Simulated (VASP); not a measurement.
Method: PBE GGA, VASP's PBE PAW potentials (set 64) (plane waves; VASP).

A VASP calculation is set up with these files.

**KPOINTS**
```
Regular mesh
0
Gamma
 15 15 15
```

INCAR:
```
SYSTEM = Pt
PREC = Accurate
ENCUT = 400
EDIFF = 1E-6
NELM = 100
ALGO = Normal
LREAL = .FALSE.
LASPH = .TRUE.
ISMEAR = 1
SIGMA = 0.1
GGA = PE
LMAXMIX = 6
LWAVE = .FALSE.
LCHARG = .FALSE.
ISIF = 2
AMIX = 0.1
BMIX = 3.0
IMIX = 1
```

### POSCAR
```
Pt
1
    0.0000000000     1.9144230000     1.9595530000
    1.9443220000     0.0000000000     1.9595530000
    1.9443220000     1.9144230000     0.0000000000
Pt
1
Direct
  0.0000000000   0.0000000000   0.0000000000
```

POTCAR, in this order: Pt (PBE.64 set). Program: vasp_std.

Output

**OSZICAR**
```
       N       E                     dE             d eps       ncg     rms          rms(c)
DAV:   1     0.256369026947E+02    0.25637E+02   -0.47628E+03 10563   0.822E+02
DAV:   2    -0.612767566675E+01   -0.31765E+02   -0.30210E+02  9656   0.160E+02
DAV:   3    -0.640228829417E+01   -0.27461E+00   -0.27051E+00 10871   0.147E+01
DAV:   4    -0.640316203821E+01   -0.87374E-03   -0.87370E-03 10311   0.871E-01
DAV:   5    -0.640316770898E+01   -0.56708E-05   -0.56706E-05 10582   0.642E-02    0.143E+01
DAV:   6    -0.636010018563E+01    0.43068E-01   -0.79446E-03  9997   0.869E-01    0.127E+01
DAV:   7    -0.631998571576E+01    0.40114E-01   -0.70768E-03 10106   0.814E-01    0.114E+01
DAV:   8    -0.628314358260E+01    0.36842E-01   -0.62323E-03  9828   0.758E-01    0.102E+01
DAV:   9    -0.624972680343E+01    0.33417E-01   -0.54917E-03  9854   0.706E-01    0.909E+00
DAV:  10    -0.621974797644E+01    0.29979E-01   -0.48266E-03  9726   0.657E-01    0.813E+00
DAV:  11    -0.619310988051E+01    0.26638E-01   -0.42303E-03  9750   0.610E-01    0.727E+00
DAV:  12    -0.616963846458E+01    0.23471E-01   -0.36961E-03  9558   0.566E-01    0.650E+00
DAV:  13    -0.614911092510E+01    0.20528E-01   -0.32188E-03  9641   0.524E-01    0.582E+00
DAV:  14    -0.613127751018E+01    0.17833E-01   -0.27930E-03  9505   0.485E-01    0.521E+00
DAV:  15    -0.611587827594E+01    0.15399E-01   -0.24183E-03  9541   0.448E-01    0.467E+00
DAV:  16    -0.610265475556E+01    0.13224E-01   -0.20870E-03  9478   0.413E-01    0.419E+00
DAV:  17    -0.609135786201E+01    0.11297E-01   -0.17966E-03  9440   0.380E-01    0.376E+00
DAV:  18    -0.608175323585E+01    0.96046E-02   -0.15426E-03  9456   0.350E-01    0.337E+00
DAV:  19    -0.607362432914E+01    0.81289E-02   -0.13211E-03  9397   0.322E-01    0.302E+00
DAV:  20    -0.606677395484E+01    0.68504E-02   -0.11287E-03  9430   0.295E-01    0.272E+00
DAV:  21    -0.606102476057E+01    0.57492E-02   -0.96229E-04  9385   0.271E-01    0.244E+00
DAV:  22    -0.605621888008E+01    0.48059E-02   -0.81852E-04  9421   0.248E-01    0.219E+00
DAV:  23    -0.605221700652E+01    0.40019E-02   -0.69467E-04  9387   0.228E-01    0.197E+00
DAV:  24    -0.604889719835E+01    0.33198E-02   -0.58860E-04  9424   0.208E-01    0.178E+00
DAV:  25    -0.604615345736E+01    0.27437E-02   -0.49754E-04  9431   0.190E-01    0.160E+00
DAV:  26    -0.604389419661E+01    0.22593E-02   -0.41990E-04  9464   0.174E-01    0.144E+00
DAV:  27    -0.604204076043E+01    0.18534E-02   -0.35370E-04  9497   0.159E-01    0.130E+00
DAV:  28    -0.604052593287E+01    0.15148E-02   -0.29746E-04  9515   0.145E-01    0.117E+00
DAV:  29    -0.603929256926E+01    0.12334E-02   -0.24971E-04  9505   0.132E-01    0.105E+00
DAV:  30    -0.603829229474E+01    0.10003E-02   -0.20930E-04  9519   0.120E-01    0.951E-01
DAV:  31    -0.603748434548E+01    0.80795E-03   -0.17515E-04  9577   0.109E-01    0.858E-01
DAV:  32    -0.603683450387E+01    0.64984E-03   -0.14634E-04  9636   0.991E-02    0.775E-01
DAV:  33    -0.603631416321E+01    0.52034E-03   -0.12209E-04  9633   0.901E-02    0.700E-01
DAV:  34    -0.603589950433E+01    0.41466E-03   -0.10173E-04  9716   0.818E-02    0.632E-01
DAV:  35    -0.603557075545E+01    0.32875E-03   -0.84630E-05  9780   0.742E-02    0.572E-01
DAV:  36    -0.603531157571E+01    0.25918E-03   -0.70321E-05  9860   0.673E-02    0.517E-01
DAV:  37    -0.603510850632E+01    0.20307E-03   -0.58349E-05  9888   0.610E-02    0.468E-01
DAV:  38    -0.603495049746E+01    0.15801E-03   -0.48356E-05  9922   0.553E-02    0.423E-01
DAV:  39    -0.603482851324E+01    0.12198E-03   -0.40021E-05  9916   0.501E-02    0.383E-01
DAV:  40    -0.603473519383E+01    0.93319E-04   -0.33082E-05  9935   0.453E-02    0.347E-01
DAV:  41    -0.603466456374E+01    0.70630E-04   -0.27313E-05  9902   0.410E-02    0.314E-01
DAV:  42    -0.603461178962E+01    0.52774E-04   -0.22526E-05  9951   0.370E-02    0.285E-01
DAV:  43    -0.603457298438E+01    0.38805E-04   -0.18554E-05  9918   0.334E-02    0.258E-01
DAV:  44    -0.603454502779E+01    0.27957E-04   -0.15268E-05  9881   0.302E-02    0.234E-01
DAV:  45    -0.603452542782E+01    0.19600E-04   -0.12549E-05  9766   0.273E-02    0.212E-01
DAV:  46    -0.603451220828E+01    0.13220E-04   -0.10304E-05  9609   0.246E-02    0.193E-01
DAV:  47    -0.603450380621E+01    0.84021E-05   -0.84510E-06  9499   0.222E-02    0.175E-01
DAV:  48    -0.603449899182E+01    0.48144E-05   -0.69233E-06  9356   0.200E-02    0.159E-01
DAV:  49    -0.603449681022E+01    0.21816E-05   -0.56669E-06  9031   0.180E-02    0.144E-01
DAV:  50    -0.603449651460E+01    0.29562E-06   -0.46355E-06  8813   0.162E-02
   1 F= -.60344965E+01 E0= -.60346553E+01  d E =0.476310E-03
```

File OUTCAR:
```
------------------------ aborting loop because EDIFF is reached ----------------------------------------
  FORCE on cell =-STRESS in cart. coord.  units (eV):
  Direction    XX          YY          ZZ          XY          YZ          ZX
  --------------------------------------------------------------------------------------
  Total        1.7000015      1.8462910      1.5897598      0.0000000      0.0000000      0.0000000
  in kB      186.7096560    202.7765074    174.6019148      0.0000000      0.0000000      0.0000000
  external PRESSURE =     188.0293594 kB  Pullay stress =       0.0000000 kB
  volume of cell :       14.59
      direct lattice vectors                 reciprocal lattice vectors
     0.000000000  1.914423000  1.959553000    -0.257159051  0.261175299  0.255160233
     1.944322000  0.000000000  1.959553000     0.257159051 -0.261175299  0.255160233
     1.944322000  1.914423000  0.000000000     0.257159051  0.261175299 -0.255160233
 POSITION                                       TOTAL-FORCE (eV/Angst)
 -----------------------------------------------------------------------------------
      0.00000      0.00000      0.00000         0.000000      0.000000      0.000000
 -----------------------------------------------------------------------------------
    total drift:                                0.000000     -0.000000     -0.000000
  FREE ENERGIE OF THE ION-ELECTRON SYSTEM (eV)
  ---------------------------------------------------
  free  energy   TOTEN  =        -6.0344965146 eV

  energy  without entropy=       -6.0349728251  energy(sigma->0) =       -6.03465528
```
(Selected blocks of OUTCAR.)

The compound is Pt in the fcc structure. The cell was not relaxed at this level, and its lattice is strained from cubic to face-centred orthorhombic (Fmmm). The run is one of a series of settings (AMIX = 0.1, BMIX = 3.0, IMIX = 1 against the base run), some of them coarse on purpose.
